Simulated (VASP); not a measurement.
Berry-phase polarisation of Li$_{2}$SiS$_{3}$ (space group Cmc2_1) along the straight path from the relaxed polar cell (λ = 0) to a centric reference (λ = 1) at fixed lattice, branches joined by the smallest step.

Here is the system:

```yaml
crystal:
  lattice:
    - [5.79031, -3.37046, 0.00000]
    - [5.79031, 3.37046, 0.00000]
    - [0.00000, 0.00000, 5.91618]
  atoms:
    - { symbol: Li, position: [0.18015, 0.48939, 0.00699] }
    - { symbol: Li, position: [0.81985, 0.51061, 0.50699] }
    - { symbol: Li, position: [0.51061, 0.81985, 0.00699] }
    - { symbol: Li, position: [0.48939, 0.18015, 0.50699] }
    - { symbol: Si, position: [0.83530, 0.16470, 0.99811] }
    - { symbol: Si, position: [0.16470, 0.83530, 0.49811] }
    - { symbol: S, position: [0.15534, 0.53973, 0.40998] }
    - { symbol: S, position: [0.84466, 0.46027, 0.90998] }
    - { symbol: S, position: [0.46027, 0.84466, 0.40998] }
    - { symbol: S, position: [0.53973, 0.15534, 0.90998] }
    - { symbol: S, position: [0.85933, 0.14067, 0.37275] }
    - { symbol: S, position: [0.14067, 0.85933, 0.87275] }
```

These are PBEsol GGA, VASP's PBE PAW potentials (set 64) (plane waves; VASP 6.6.1) values and carry that method's errors. Settings: 520 eV cut-off, 5×5×4 Γ-centred mesh, Gaussian smearing of 0.010 eV, potentials Li_sv Si S.

### Question
Give the spontaneous polarisation, the depth of the well and the path between.

### Answer
The polarisation is 51.1 μC/cm² against this reference, and the centric cell lies 1687 meV per cell above the polar one, an upper bound to the barrier of uniform switching.
```csv
λ,polarisation (C/m²),E − E(polar) (meV/cell)
0.00,0.511,0.0
0.15,0.444,126.0
0.30,0.374,429.4
0.50,0.276,936.2
0.70,0.170,1389.0
0.85,0.086,1609.4
1.00,0.000,1686.9
```

The structure comes from a computed database's Li2SiS3 entry (Cmc2_1); how it stands against other phases isn't given here. It was relaxed first.
